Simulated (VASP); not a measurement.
# Si2I (a cell with a defect) in VASP: single point with PBE

Aim: the single point of Si2I (a cell with a defect) with PBE.

Program: VASP 6.6.1. These are calculated values, not measurements. Logs are shortened: lines on timing, memory, paths and dates and some standing lists are left out, and cuts for length are marked.

### 1 The structure

The cell holds a defect, 12 atoms: a = 6.173 Å, b = 8.304 Å, c = 6.096 Å, α = 69.77°, β = 107.11°, γ = 111.05°.

The cell was built by a generator and needn't be a form met in nature.

### 2 Single point, PBE, collinear spin, zero start

Input file INCAR:

```
SYSTEM = Si2I
ALGO = Normal ; EDIFF = 1E-6
ENCUT = 520 ; GGA = PE
ISIF = 2 ; ISMEAR = -1
ISPIN = 2 ; LASPH = .TRUE.
LCHARG = .TRUE. ; LELF = .TRUE.
LORBIT = 11 ; LREAL = .FALSE.
LVHAR = .TRUE. ; LWAVE = .FALSE.
MAGMOM = 0 0 0 0 0 0 0 0 0 0 0 0 ; NBANDS = 46
NELECT = 59.0 ; NELM = 150
PREC = Accurate ; SIGMA = 0.1
```

Input file KPOINTS:

```
Automatic mesh
0
Gamma
  3 3 3
  0.5 0.5 0.5
```

Input file POSCAR:

```
Si2I
1.0
    4.2569780000     -0.0200300000     -4.4708790000
   -4.2055520000      7.1592610000      0.0814450000
    2.0821750000      3.6174570000      4.4434840000
I Si
4 8
Direct
    0.0200040000      0.0045210000      0.0061680000
    0.9975480000      0.4768640000      0.0319060000
    0.5090130000      0.7474660000      0.5018150000
    0.9310340000      0.6401640000      0.4100340000
    0.5198150000      0.2789260000      0.4870690000
    0.3907080000      0.8494850000      0.9009880000
    0.3959800000      0.3429970000      0.9349290000
    0.9163490000      0.0968690000      0.4331730000
    0.0969450000      0.4013450000      0.5427460000
    0.0453950000      0.8607960000      0.5837440000
    0.6219120000      0.6291610000      0.0982260000
    0.6052080000      0.1246300000      0.0759510000
```

Potentials or basis: VASP PAW PBE potentials, release 64 (I, Si).

Command:

```console
$ cat potpaw_PBE.64/I/POTCAR potpaw_PBE.64/Si/POTCAR > POTCAR
$ mpirun -np 1 vasp_std > vasp.out
```

OUTCAR:

```text
SYSTEM = Si2I
   EDIFF = 1E-6
   ENCUT = 520
   GGA = PE
   ISIF = 2
   ISMEAR = -1
   ISPIN = 2
   LASPH = .TRUE.
   LORBIT = 11
   LREAL = .FALSE.
   NELECT = 59.0
   NELM = 150
   PREC = Accurate

 ion  position               nearest neighbor table
   1  0.020  0.005  0.006-   7 2.92   4 3.16  11 3.19   8 3.22   8 3.24  12 3.24  10 3.25  10 3.28
                             6 3.29  12 3.32
   2  0.998  0.477  0.032-   9 2.88  12 3.04   6 3.18  11 3.19   8 3.23   4 3.23   7 3.30   4 3.51

   3  0.509  0.747  0.502-  10 3.04   9 3.07   8 3.07   6 3.18  11 3.27   4 3.27   4 3.28  12 3.29
                            11 3.35
   4  0.931  0.640  0.410-  10 2.22  11 2.26   9 2.34   5 3.15   1 3.16   2 3.23   3 3.27   3 3.28
                             2 3.51
   5  0.520  0.279  0.487-  11 3.04   7 3.12   4 3.15
   6  0.391  0.849  0.901-  10 2.43  11 2.48  12 2.61   3 3.18   2 3.18   1 3.29
   7  0.396  0.343  0.935-  12 2.38   9 2.57  11 2.65   1 2.92   5 3.12   2 3.30
   8  0.916  0.097  0.433-  10 2.18  12 2.45   9 2.61   3 3.07   1 3.22   2 3.23   1 3.24
   9  0.097  0.401  0.543-   4 2.34   7 2.57   8 2.61   2 2.88   3 3.07
  10  0.045  0.861  0.584-   8 2.18   4 2.22   6 2.43   3 3.04   1 3.25   1 3.28
  11  0.622  0.629  0.098-   4 2.26   6 2.48   7 2.65   5 3.04   2 3.19   1 3.19   3 3.27   3 3.35

  12  0.605  0.125  0.076-   7 2.38   8 2.45   6 2.61   2 3.04   1 3.24   3 3.29   1 3.32

  LATTYP: Found a triclinic cell.
 ALAT       =     8.3808349671
 B/A-ratio  =     1.1602116369
 C/A-ratio  =     0.8697025325
 COS(alpha) =     0.0005372130
 COS(beta)  =     0.4277394187
 COS(gamma) =     0.7830253634

  Lattice vectors:

 A1 = (  -0.0514260000,  -7.1392310000,   4.3894340000)
 A2 = (   2.0307490000,  -3.5217740000,   8.8329180000)
 A3 = (  -6.3391530000,  -3.5974270000,   0.0273950000)

Analysis of symmetry for initial positions (statically):
=====================================================================
 Subroutine PRICEL returns:
 Original cell was already a primitive cell.

 Routine SETGRP: Setting up the symmetry group for a
 triclinic supercell.

 Subroutine GETGRP returns: Found  1 space group operations
 (whereof  1 operations were pure point group operations)
 out of a pool of  2 trial point group operations.

The static configuration has the point symmetry C_1 .

Analysis of symmetry for dynamics (positions and initial velocities):
=====================================================================
 Subroutine PRICEL returns:
 Original cell was already a primitive cell.

 Routine SETGRP: Setting up the symmetry group for a
 triclinic supercell.

 Subroutine GETGRP returns: Found  1 space group operations
 (whereof  1 operations were pure point group operations)
 out of a pool of  2 trial point group operations.

The dynamic configuration has the point symmetry C_1 .

Analysis of structural, dynamic, and magnetic symmetry:
=====================================================================
 Subroutine PRICEL returns:
 Original cell was already a primitive cell.

 Routine SETGRP: Setting up the symmetry group for a
 triclinic supercell.

 Subroutine GETGRP returns: Found  1 space group operations
 (whereof  1 operations were pure point group operations)
 out of a pool of  2 trial point group operations.

The overall configuration has the point symmetry C_1 .

 Subroutine INISYM returns: Found  1 space group operations
 (whereof  1 operations are pure point group operations),
 and found     1 'primitive' translations

----------------------------------------------------------------------------------------

                                     Primitive cell

  volume of cell :     268.4553

  direct lattice vectors                    reciprocal lattice vectors
     4.256978000 -0.020030000 -4.470879000     0.117402938  0.070242188 -0.112198346
    -4.205552000  7.159261000  0.081445000    -0.059913926  0.105138430 -0.057518485
     2.082175000  3.617457000  4.443484000     0.119224919  0.068748154  0.113212822

  length of vectors
     6.173412503  8.303512448  6.096392207     0.176934687  0.133985612  0.178207837

[... 88 lines left out ...]
   NELM   =    150;   NELMIN=  2; NELMDL= -5     # of ELM steps
   EDIFF  = 0.1E-05   stopping-criterion for ELM
   LREAL  =      F    real-space projection
   EDIFFG = 0.1E-04   stopping-criterion for IOM
   NSW    =      0    number of steps for IOM
   IBRION =     -1    ionic relax: 0-MD 1-quasi-New 2-CG
   NFREE  =      0    steps in history (QN), initial steepest desc. (CG)
   ISIF   =      2    stress and relaxation
   ISYM   =      2    0-nonsym 1-usesym 2-fastsym
   POTIM  = 0.5000    time-step for ionic-motion
   TEBEG  =    0.0;   TEEND  =   0.0 temperature during run
   PSTRESS=    0.0 pullay stress
   NELECT =      59.0000    total number of electrons
   NUPDOWN=      -1.0000    fix difference up-down
   EMIN   =  10.00;   EMAX   =-10.00  energy-range for DOS
   EFERMI =   0.00;   METHOD = LEGACY
   ISMEAR =    -1;   SIGMA  =   0.10  broadening in eV -4-tet -1-fermi 0-gaus
   EFERMI_NEDOS =   21; number of points for ismear=-14 and -15
   IALGO  =     38    algorithm
   IMIX   =      4    mixing-type and parameters
     AMIX     =   0.40;   BMIX     =  1.00
     AMIX_MAG =   1.60;   BMIX_MAG =  1.00
  volume/ion in A,a.u.               =      22.37       150.97
  Fermi-wavevector in a.u.,A,eV,Ry     =   0.987950  1.866954 13.279894  0.976045
  Thomas-Fermi vector in A             =   2.119441
   LORBIT       =     11    0 simple, 1 ext, 2 COOP (PROOUT), +10 PAW based schemes
   GGA     = PE    functional components
   LHFCALC =     F    Hartree Fock is set to
   AEXX    =    0.0000 exact exchange contribution
   IVDW    =     0    specifies the selected vdW correction
   LEPSILON=     F    determine dielectric tensor
   LRPA    =     F    only Hartree local field effects (RPA)
 spin polarized calculation
  energy-cutoff  :      520.00
  volume of cell :      268.46
 maximum number of plane-waves:      7255
 NGX is ok and might be reduce to    48
   NGX = 23   NGY = 31   NGZ = 23

 number of electron      59.0000000 magnetization       0.0000012

 number of electron      59.0000000 magnetization      -0.0000007

 Free energy of the ion-electron system (eV)
  ---------------------------------------------------
  ext. energy  EPLUGINS =         0.00000000
  ---------------------------------------------------
  free energy    TOTEN  =       -44.13083076 eV

  energy without entropy =      -43.93862406  energy(sigma->0) =      -44.03472741

 E-fermi :   7.4056     XC(G=0):  -9.8348

 val. band max:        7.3991288105   @ k =   0.5000   0.5000   0.5000
 cond. band min:       7.4143109223   @ k =   0.1667   0.1667   0.5000
 fundamental gap:      0.0151821118
 Fermi energy:         7.4056418584

 spin component 1

 k-point     1 :       0.1667    0.1667    0.1667
  band No.  band energies     occupation
      1      -9.5866      1.00000
      2      -6.5168      1.00000
      3      -6.3320      1.00000
      4      -6.1932      1.00000
      5      -3.2244      1.00000
      6      -2.7733      1.00000
[... 605 lines left out ...]
     40       9.8071      0.00000
     41      10.4539      0.00000
 Fermi energy:         7.4056418584

 spin component 2

 k-point     1 :       0.1667    0.1667    0.1667
  band No.  band energies     occupation
      1      -9.5866      1.00000
      2      -6.5168      1.00000
      3      -6.3320      1.00000
      4      -6.1932      1.00000
      5      -3.2244      1.00000
      6      -2.7733      1.00000
[... 605 lines left out ...]
     40       9.8071      0.00000
     41      10.4539      0.00000
 [bands above 41 left out]

------------------------ aborting loop because EDIFF is reached ----------------------------------------

  FORCE on cell =-STRESS in cart. coord.  units (eV):
  Direction    XX          YY          ZZ          XY          YZ          ZX
  --------------------------------------------------------------------------------------
  -------------------------------------------------------------------------------------
  Total        9.5358659      6.6128128     -4.0288505     -3.7969659      1.7290164     -1.3770951
  in kB       56.9113356     39.4661595    -24.0447238    -22.6608054     10.3190035     -8.2186898
  external PRESSURE =      24.1109238 kB  Pullay stress =       0.0000000 kB

 VOLUME and BASIS-vectors are now :
 -----------------------------------------------------------------------------
  energy-cutoff  :      520.00
  volume of cell :      268.46
      direct lattice vectors                 reciprocal lattice vectors
     4.256978000 -0.020030000 -4.470879000     0.117402938  0.070242188 -0.112198346
    -4.205552000  7.159261000  0.081445000    -0.059913926  0.105138430 -0.057518485
     2.082175000  3.617457000  4.443484000     0.119224919  0.068748154  0.113212822

 POSITION                                       TOTAL-FORCE (eV/Angst)
 -----------------------------------------------------------------------------------
      0.07899      0.05428     -0.06166        -0.821445      0.117822     -0.870358
      2.30750      3.50943     -4.27930         0.055444     -0.379712     -0.642850
      0.06822      7.15640      0.01495        -0.061923      0.248478      0.610446
      2.12491      6.04773     -2.28842         1.647028     -0.652566      0.342853
      2.05397      3.74844     -0.13703        -0.305427     -0.436142      0.296825
     -0.03330      9.33314      2.32590        -0.197644      0.705239     -0.212189
      2.18987      5.82974      2.41190        -0.031479      0.560398      0.202969
      4.39543      2.24214     -2.16420        -1.621649      1.710179     -0.268434
     -0.14509      4.83475      2.01094         4.051756     -2.838300     -0.226950
     -2.21142      8.27342      2.46101         1.591049      5.074786      0.427032
      0.20602      4.84720     -2.29279        -4.279502     -3.552917      0.532809
      2.21036      1.15489     -2.35817        -0.026208     -0.557264     -0.192154
 -----------------------------------------------------------------------------------
    total drift:                                0.000071     -0.000130      0.000110

  FREE ENERGIE OF THE ION-ELECTRON SYSTEM (eV)
  ---------------------------------------------------
  free  energy   TOTEN  =       -44.1308307586 eV

  energy  without entropy=      -43.9386240626  energy(sigma->0) =      -44.03472741

 total charge

# of ion       s       p       d       tot
------------------------------------------
    1        1.547   2.620   0.053   4.220
    2        1.544   2.631   0.054   4.230
    3        1.546   2.642   0.054   4.241
    4        1.545   2.795   0.240   4.580
    5        0.915   0.542   0.000   1.456
    6        0.857   0.667   0.000   1.523
    7        0.859   0.662   0.000   1.521
    8        0.841   0.735   0.000   1.576
    9        0.888   0.666   0.000   1.555
   10        0.843   0.846   0.000   1.689
   11        0.871   0.722   0.000   1.593
   12        0.841   0.693   0.000   1.533
--------------------------------------------------
tot         13.095  16.221   0.400  29.716

 magnetization (x)

# of ion       s       p       d       tot
------------------------------------------
    1       -0.000   0.000   0.000   0.000
    2        0.000  -0.000   0.000  -0.000
    3        0.000  -0.000   0.000   0.000
    4       -0.000  -0.000  -0.000  -0.000
    5        0.000   0.000   0.000   0.000
    6       -0.000  -0.000   0.000  -0.000
    7        0.000   0.000   0.000   0.000
    8       -0.000  -0.000   0.000  -0.000
    9        0.000   0.000   0.000   0.000
   10        0.000   0.000   0.000   0.000
   11        0.000   0.000   0.000   0.000
   12       -0.000  -0.000   0.000  -0.000
--------------------------------------------------
tot         -0.000  -0.000   0.000  -0.000
```

Run time: 6.1 min. Hardware: 1 thread of Intel Xeon Platinum 8488C (Sapphire Rapids), shared host; peak memory 0.61 GiB.

What came out:

```
Free energy                                           : -44.1308 eV
Largest force                                         : 5.588 eV/Å
Band gap on the k mesh                                : none (metal or under the smearing width)
Net moment                                            : 0.00 μB per cell
Valence electrons inside the program's atomic spheres : I 4.22, 4.23, 4.24, 4.58; Si 1.46, 1.52, 1.58, 1.55, 1.69, 1.59, 1.53
```

Forces in eV/Å, atoms in the order of the input:
```
I   -0.821  0.118 -0.870
I    0.055 -0.380 -0.643
I   -0.062  0.248  0.610
I    1.647 -0.653  0.343
Si  -0.305 -0.436  0.297
Si  -0.198  0.705 -0.212
Si  -0.031  0.560  0.203
Si  -1.622  1.710 -0.268
Si   4.052 -2.838 -0.227
Si   1.591  5.075  0.427
Si  -4.280 -3.553  0.533
Si  -0.026 -0.557 -0.192
```

Caveat: the k mesh is coarse (spacing up to 0.37 Å⁻¹), so the values aren't converged; the cell carries a net charge on a neutralising background, which shifts energy and pressure; the cell is charged against a uniform background, so pressure and absolute levels hang on convention.
